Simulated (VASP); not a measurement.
# Driving VASP from ASE on NbSb2, part 4 of 5

Do ASE scripts that read NbSb2 from different structure formats give one answer, and do several routes find one equilibrium volume? All runs use r2SCAN. Left out of this account: at least 1 further run (self-consistent run: a reference on another mesh). The start is a cell from a database of measured crystal structures.

VASP 6.6.1; r2SCAN; plane waves and PAW (Nb_sv, Sb).

So far. Step 3 (Self-consistent run (r2SCAN, through ASE)): The energy lies -1.46 meV an atom from the first script, since this cell and mesh sample the zone at other points. Step 4 (Full relaxation (r2SCAN, through ASE)): It ends with a largest force of 0.006 eV/Å and a pressure of 0.02 GPa.

## (5) Equation of state by an ASE loop (r2SCAN)

An ASE loop scales the volume at fixed shape and fractional positions and fits the energies, which gives the bulk modulus of a clamped cell from energies alone.

The input, run.py:

```python
import numpy as np
from ase.calculators.vasp import Vasp
from ase.io import read
from ase.eos import EquationOfState
from ase.units import GPa

atoms = read('NbSb2.cif')

calc = Vasp(
    xc='r2scan',
    pp='PBE',
    prec='Accurate',
    encut=400,
    ediff=1e-06,
    nelm=100,
    ismear=-1,
    sigma=0.05,
    lreal=False,
    algo='Normal',
    lasph=True,
    nbands=29,
    lorbit=11,
    lwave=False,
    lcharg=False,
    kpar=4,
    isif=2,
    pp_version='64',
    setups={'Nb': '_sv', 'Sb': ''},
    kpts=(9, 9, 9),
    gamma=True,
    txt='vasp.out',
)
atoms.calc = calc

cell, volumes, energies = atoms.get_cell(), [], []
for x in [0.94, 0.96, 0.98, 1.0, 1.02, 1.04, 1.06]:
    atoms.set_cell(cell * x ** (1 / 3), scale_atoms=True)
    volumes.append(atoms.get_volume())
    energies.append(atoms.get_potential_energy())
    print(f"{x:.2f}  V = {volumes[-1]:.4f} A^3  E = {energies[-1]:.6f} eV")
v0, e0, b0 = EquationOfState(volumes, energies, eos="birchmurnaghan").fit()
print(f"V0 = {v0:.4f} A^3  E0 = {e0:.6f} eV  B0 = {b0 / GPa:.2f} GPa")
```

The input, NbSb2.cif:

```cif
data_NbSb2
_cell_length_a 3.63190000
_cell_length_b 5.43203044
_cell_length_c 7.49631960
_cell_angle_alpha 78.48115020
_cell_angle_beta 104.01911202
_cell_angle_gamma 109.53022568
_space_group_name_H-M_alt 'P1'
_space_group_name_Hall 'P 1'
_space_group_IT_number 1
loop_
_space_group_symop_operation_xyz
'x,y,z'
loop_
_atom_site_label
_atom_site_type_symbol
_atom_site_symmetry_multiplicity
_atom_site_Wyckoff_symbol
_atom_site_fract_x
_atom_site_fract_y
_atom_site_fract_z
_atom_site_occupancy
Nb1 Nb 1 a 0.1570000000 0.6180000000 0.6960000000 1
Nb2 Nb 1 a 0.8430000000 0.3820000000 0.3040000000 1
Sb1 Sb 1 a 0.8580000000 0.7430000000 0.9730000000 1
Sb2 Sb 1 a 0.1420000000 0.2570000000 0.0270000000 1
Sb3 Sb 1 a 0.4040000000 0.2010000000 0.6070000000 1
Sb4 Sb 1 a 0.5960000000 0.7990000000 0.3930000000 1
```

The projector-augmented-wave data sets are Nb_sv and Sb (PBE family, release 64).

Command:

```bash
$ export ASE_VASP_COMMAND="mpirun -np 4 vasp_std"
$ python run.py
```

Log:

```text
0.94  V = 126.0418 A^3  E = -153.941210 eV
0.96  V = 128.7235 A^3  E = -154.107494 eV
0.98  V = 131.4053 A^3  E = -154.221952 eV
1.00  V = 134.0870 A^3  E = -154.290034 eV
1.02  V = 136.7687 A^3  E = -154.316375 eV
1.04  V = 139.4505 A^3  E = -154.305227 eV
1.06  V = 142.1322 A^3  E = -154.260554 eV
V0 = 137.2725 A^3  E0 = -154.317006 eV  B0 = 112.09 GPa
```

Elapsed: 20 min, on 4 MPI ranks of Intel Xeon 6975P-C (Granite Rapids), shared host; peak memory 2.2 GiB; 81 min of CPU time.

ASE turned this into the INCAR:

```
ENCUT = 400.000000
SIGMA = 0.050000
EDIFF = 1.00e-06
ALGO = Normal
METAGGA = R2SCAN
PREC = Accurate
ISIF = 2
ISMEAR = -1
KPAR = 4
LORBIT = 11
NBANDS = 29
NELM = 100
LASPH = .TRUE.
LCHARG = .FALSE.
LWAVE = .FALSE.
LREAL = .FALSE.
```

ASE turned this into the KPOINTS:

```
KPOINTS created by Atomic Simulation Environment
0
Gamma
9 9 9
0 0 0
```

vasp.out (the last of its runs):

```text
[banner, memory and clock lines left out]
running    4 mpi-ranks, on    1 nodes
 distrk:  each k-point on    1 cores,    4 groups
 distr:  one band on    1 cores,    1 groups

 POSCAR found type information on POSCAR NbSb
 POSCAR found :  2 types and       6 ions
 [... a notice as in an earlier step ...]

 LDA part: xc-table for (None), standard interpolation
 POSCAR, INCAR and KPOINTS ok, starting setup
 FFT: planning ... GRIDC
 FFT: planning ... GRID_SOFT
 FFT: planning ... GRID
 WAVECAR not read
 WARNING: random wavefunctions but no delay for mixing, default for NELMDL
 entering main loop
       N       E                     dE             d eps       ncg     rms          rms(c)
DAV:   1     0.238727913897E+03    0.23873E+03   -0.18951E+04 12690   0.121E+03
DAV:   2    -0.130113224346E+03   -0.36884E+03   -0.35719E+03 14629   0.390E+02
DAV:   3    -0.165141124629E+03   -0.35028E+02   -0.34010E+02 19496   0.101E+02
DAV:   4    -0.168968254458E+03   -0.38271E+01   -0.37894E+01 19614   0.282E+01
DAV:   5    -0.169148903707E+03   -0.18065E+00   -0.18020E+00 18240   0.585E+00    0.127E+01
DAV:   6    -0.154160989309E+03    0.14988E+02   -0.84005E+00 19482   0.243E+01    0.393E+00
DAV:   7    -0.154231783564E+03   -0.70794E-01   -0.44034E-01 17552   0.399E+00    0.252E+00
DAV:   8    -0.154266723085E+03   -0.34940E-01   -0.16879E-01 15309   0.231E+00    0.396E-01
DAV:   9    -0.154263366046E+03    0.33570E-02   -0.32105E-02 18557   0.110E+00    0.290E-01
DAV:  10    -0.154263671782E+03   -0.30574E-03   -0.44702E-03 19859   0.320E-01    0.184E-01
DAV:  11    -0.154264111719E+03   -0.43994E-03   -0.12571E-03 17520   0.249E-01    0.422E-02
DAV:  12    -0.154264069355E+03    0.42364E-04   -0.19205E-04 17254   0.764E-02    0.188E-02
DAV:  13    -0.154264071601E+03   -0.22456E-05   -0.13233E-05 13604   0.199E-02    0.835E-03
DAV:  14    -0.154264073988E+03   -0.23870E-05   -0.68740E-06 13680   0.177E-02    0.289E-03
DAV:  15    -0.154264073482E+03    0.50552E-06   -0.47586E-07  8960   0.544E-03
   1 F= -.15426407E+03 E0= -.15426055E+03  d E =-.703913E-02
```

Parts of OUTCAR (step 5):

```text
   ENCUT  =  400.0 eV  29.40 Ry    5.42 a.u.   6.04  9.03 12.46*2*pi/ulx,y,z

   NELECT =      46.0000    total number of electrons

 E-fermi :   9.1701

 k-point     1 :       0.0000    0.0000    0.0000
  band No.  band energies     occupation
    ...
     19       7.6317      2.00000
     20       7.7769      2.00000
     21       8.2336      2.00000
     22       8.4376      2.00000
     23       8.7991      1.99880
     24       9.6879      0.00006
     25      10.5083      0.00000
     26      11.3568      0.00000
     27      11.4247      0.00000
     28      11.9911      0.00000
    ...

  Total       -3.3489329     -3.1981752     -3.4213264      0.0000000     -0.6078232      0.0000000
  in kB      -37.7506543    -36.0512472    -38.5667069      0.0000000     -6.8516522      0.0000000
  external PRESSURE =     -37.4562028 kB  Pullay stress =       0.0000000 kB

 POSITION                                       TOTAL-FORCE (eV/Angst)
 -----------------------------------------------------------------------------------
     -1.85157      3.89595      5.11764         0.000000     -0.234668     -0.331790
      1.85157      2.28667      2.23529        -0.000000      0.234668      0.331790
     -0.00000      4.81510      7.15440         0.000000     -0.655054     -0.508574
     -0.00000      1.36751      0.19853        -0.000000      0.655054      0.508574
     -0.00000      1.63356      4.46323        -0.000000      0.239318     -0.076175
     -0.00000      4.54905      2.88970         0.000000     -0.239318      0.076175
 -----------------------------------------------------------------------------------
    total drift:                               -0.000000     -0.000000     -0.000000

  FREE ENERGIE OF THE ION-ELECTRON SYSTEM (eV)
  ---------------------------------------------------
  free  energy   TOTEN  =      -154.2640734823 eV

  energy  without entropy=     -154.2570343543  energy(sigma->0) =     -154.26055392

[... 3 parts as in an earlier step ...]

[... 13 further parts left out ...]
```

This step gave:

| Item | Value |
| --- | --- |
| bulk modulus | 112.1 GPa |
| equilibrium volume of the fit | 22.88 Å³/atom |

The fit over cells of fixed shape and fractional positions puts the volume +0.06 % from the relaxed one.

## (6) BFGS in ASE (r2SCAN)

Here ASE drives the relaxation and calls VASP for forces and stress at each step.

The input, run.py:

```python
import numpy as np
from ase.calculators.vasp import Vasp
from ase import Atoms
from ase.optimize import BFGS
from ase.filters import FrechetCellFilter

atoms = Atoms(['Nb', 'Nb', 'Sb', 'Sb', 'Sb', 'Sb'],
              cell=[[0.0, -3.6319, 0.0], [-5.1195, 1.81595, 0.0], [-0.94418638, 1.81595, -7.21149397]],
              scaled_positions=[[0.157, 0.618, 0.696], [0.843, 0.382, 0.304], [0.858, 0.743, 0.973], [0.142, 0.257, 0.027], [0.404, 0.201, 0.607], [0.596, 0.799, 0.393]],
              pbc=True)

calc = Vasp(
    xc='r2scan',
    pp='PBE',
    prec='Accurate',
    encut=400,
    ediff=1e-06,
    nelm=100,
    ismear=-1,
    sigma=0.05,
    lreal=False,
    algo='Normal',
    lasph=True,
    nbands=29,
    lorbit=11,
    lwave=False,
    lcharg=False,
    kpar=4,
    isif=2,
    pp_version='64',
    setups={'Nb': '_sv', 'Sb': ''},
    kpts=(9, 9, 9),
    gamma=True,
    txt='vasp.out',
)
atoms.calc = calc

BFGS(FrechetCellFilter(atoms)).run(fmax=0.02, steps=30)
print("cell (A, degrees):", np.round(atoms.cell.cellpar(), 4))
print("volume (A^3):", round(atoms.get_volume(), 4))
print("energy (eV):", round(atoms.get_potential_energy(), 6))
print("Fermi level (eV):", round(calc.get_fermi_level(), 4))
print("forces (eV/A):")
print(np.round(atoms.get_forces(), 4))
print("stress (GPa, Voigt, tension positive):", np.round(atoms.get_stress() * 160.21766, 3))
```

Log:

```text
Step     Time          Energy          fmax
BFGS:    0 --:--:--     -154.293388        0.767295
BFGS:    1 --:--:--     -154.321277        0.588006
BFGS:    2 --:--:--     -154.383279        0.200185
BFGS:    3 --:--:--     -154.387575        0.172228
BFGS:    4 --:--:--     -154.390821        0.125104
BFGS:    5 --:--:--     -154.392511        0.085351
BFGS:    6 --:--:--     -154.393238        0.074687
BFGS:    7 --:--:--     -154.393632        0.060185
BFGS:    8 --:--:--     -154.394124        0.055506
BFGS:    9 --:--:--     -154.394615        0.054741
BFGS:   10 --:--:--     -154.394914        0.045784
BFGS:   11 --:--:--     -154.395035        0.024651
BFGS:   12 --:--:--     -154.395073        0.012031
cell (A, degrees): [  3.6734   5.4592   7.5548  78.557  104.0706 109.6601]
volume (A^3): 137.2562
energy (eV): -154.391924
Fermi level (eV): 9.6411
forces (eV/A):
[[-0.0041 -0.      0.0073]
 [ 0.0041  0.     -0.0073]
 [-0.0105  0.     -0.0057]
 [ 0.0105 -0.      0.0057]
 [-0.0013  0.     -0.0073]
 [ 0.0013 -0.      0.0073]]
stress (GPa, Voigt, tension positive): [ 0.035 -0.04   0.05  -0.     0.01  -0.   ]
```

Elapsed: 38 min, on 4 MPI ranks; peak memory 2.2 GiB.

ASE turned this into the INCAR:

```
ENCUT = 400.000000
SIGMA = 0.050000
EDIFF = 1.00e-06
ALGO = Normal
METAGGA = R2SCAN
PREC = Accurate
ISIF = 2
ISMEAR = -1
KPAR = 4
LORBIT = 11
NBANDS = 29
NELM = 100
LASPH = .TRUE.
LCHARG = .FALSE.
LWAVE = .FALSE.
LREAL = .FALSE.
```

ASE turned this into the KPOINTS:

```
KPOINTS created by Atomic Simulation Environment
0
Gamma
9 9 9
0 0 0
```

VASP's own log, vasp.out (the last of its runs):

```text
[... set-up lines as in an earlier step ...]
 entering main loop
       N       E                     dE             d eps       ncg     rms          rms(c)
DAV:   1     0.247481131261E+03    0.24748E+03   -0.19060E+04 12738   0.122E+03
DAV:   2    -0.129925543773E+03   -0.37741E+03   -0.36567E+03 14739   0.395E+02
DAV:   3    -0.165070348624E+03   -0.35145E+02   -0.34081E+02 19463   0.102E+02
DAV:   4    -0.168970406864E+03   -0.39001E+01   -0.38615E+01 19557   0.288E+01
DAV:   5    -0.169150511328E+03   -0.18010E+00   -0.17965E+00 17920   0.588E+00    0.135E+01
DAV:   6    -0.154304166532E+03    0.14846E+02   -0.76273E+00 19372   0.234E+01    0.411E+00
DAV:   7    -0.154370870066E+03   -0.66704E-01   -0.68046E-01 18378   0.474E+00    0.252E+00
DAV:   8    -0.154396214803E+03   -0.25345E-01   -0.21719E-01 17304   0.207E+00    0.121E+00
DAV:   9    -0.154394336810E+03    0.18780E-02   -0.58741E-02 16754   0.173E+00    0.306E-01
DAV:  10    -0.154394552113E+03   -0.21530E-03   -0.12261E-02 21443   0.477E-01    0.233E-01
DAV:  11    -0.154395023355E+03   -0.47124E-03   -0.91414E-04 16573   0.219E-01    0.890E-02
DAV:  12    -0.154395069922E+03   -0.46567E-04   -0.23608E-04 16307   0.103E-01    0.124E-02
DAV:  13    -0.154395074608E+03   -0.46857E-05   -0.38233E-05 17664   0.346E-02    0.842E-03
DAV:  14    -0.154395073248E+03    0.13597E-05   -0.35953E-06 12228   0.125E-02    0.308E-03
DAV:  15    -0.154395073090E+03    0.15805E-06   -0.72198E-07  9029   0.687E-03
   1 F= -.15439507E+03 E0= -.15439192E+03  d E =-.629771E-02
```

OUTCAR, selected parts (step 6):

```text
   ENCUT  =  400.0 eV  29.40 Ry    5.42 a.u.   5.99  8.90 12.32*2*pi/ulx,y,z

   NELECT =      46.0000    total number of electrons

 E-fermi :   9.6411

 k-point     1 :       0.0000    0.0000    0.0000
  band No.  band energies     occupation
    ...
     19       7.9607      2.00000
     20       8.1223      2.00000
     21       8.6581      2.00000
     22       8.6977      2.00000
     23       9.2175      1.99958
     24      10.1712      0.00005
     25      11.0862      0.00000
     26      11.9672      0.00000
     27      12.0456      0.00000
     28      12.6807      0.00000
    ...

  Total       -0.0295949      0.0345723     -0.0432267      0.0000000      0.0000000     -0.0086764
  in kB       -0.3454578      0.4035589     -0.5045809      0.0000000      0.0000000     -0.1012792
  external PRESSURE =      -0.1488266 kB  Pullay stress =       0.0000000 kB

 POSITION                                       TOTAL-FORCE (eV/Angst)
 -----------------------------------------------------------------------------------
     -3.80088      1.83669     -5.01723        -0.004149     -0.000000      0.007315
     -2.28181     -1.83669     -2.24560         0.004149      0.000000     -0.007315
     -4.70015      0.00000     -7.00372        -0.010543      0.000000     -0.005688
     -1.38255     -0.00000     -0.25911         0.010543     -0.000000      0.005688
     -1.60005      0.00000     -4.42694        -0.001252      0.000000     -0.007271
     -4.48264      0.00000     -2.83590         0.001252     -0.000000      0.007271
 -----------------------------------------------------------------------------------
    total drift:                               -0.000000     -0.000000     -0.000000

  FREE ENERGIE OF THE ION-ELECTRON SYSTEM (eV)
  ---------------------------------------------------
  free  energy   TOTEN  =      -154.3950730904 eV

  energy  without entropy=     -154.3887753780  energy(sigma->0) =     -154.39192423

[... 3 parts as in an earlier step ...]

[... 13 further parts left out ...]
```

This step gave:

```yaml
optimizer_steps: 12
volume_after_bfgs: 22.88 Å³/atom
```

## (7) Side by side

```
                                                run  atoms   mesh  energy (eV/atom)  pressure (GPa)
                  ASE, structure read from a POSCAR      6  9×9×9         -25.71501           2.619
ASE, structure read from a CIF with its space group     12  3×5×3         -25.71647           2.602
```

(Part 4 of 5 ends here.)

[Lines on the potential files, build, host, timing and source positions are cut from VASP's logs without a mark.]

[Logs are printed without paths, hosts, clocks, repeated set-up lines and the standing remarks that a program may print on its own settings, such as how far it seeks lower states.]

[Hosts, paths, dates, database ids (printed as entryN), source tags and the programs' standing remarks are cut or masked in the printed files.]

[A measured line is paired with the nearest computed mode of its activity, which favours agreement.]

[In band tables of VASP the shares of atoms and orbitals are scaled to a sum of 1 inside the atoms' spheres.]
